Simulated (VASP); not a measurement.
```
CELL_PARAMETERS angstrom
      1.81500    -3.14367     0.00000
      1.81500     3.14367     0.00000
      0.00000     0.00000     5.85000
ATOMIC_POSITIONS crystal
  Hf 0.00000 0.00000 0.00000
  S  0.33333 0.66667 0.25000
  S  0.66667 0.33333 0.75000
```

The base run (VASP): PBE GGA, plane waves, VASP's PBE PAW potentials (set 64). Run with 400 eV cut-off, 8×8×4 Γ-centred mesh, Gaussian smearing of 0.050 eV, potentials Hf_pv S.

The base run took about 20 core-seconds. The timings are rough (shared machines, no repeats); factors under 2 mean little.

Pressures at a finite cut-off hold a Pulay part. With the base run's potentials, the pressure is 0.22 GPa at 400 eV and 0.25 GPa at 800 eV.

```tsv
setting	cost over the base run	electronic steps	bands	pressure (GPa)
base run	reference	14	15	0.22
ENCUT = 520, POTCAR Hf S (PBE.64 set)	within a factor of 2	13	12	-0.22
ENCUT = 520	within a factor of 2	14	15	0.22
ENCUT = 520, POTCAR Hf_sv S (PBE.64 set)	within a factor of 2	15	16	0.35
ENCUT = 800	about 3 times	14	15	0.25
ENCUT = 800, POTCAR Hf_pv S_h (PBE.64 set)	about 3 times	14	15	0.29
```

Left out are runs that failed, have no time on record or changed the cell.

The compound is HfS2 in the 1T layered structure. The cell was not relaxed at this level.
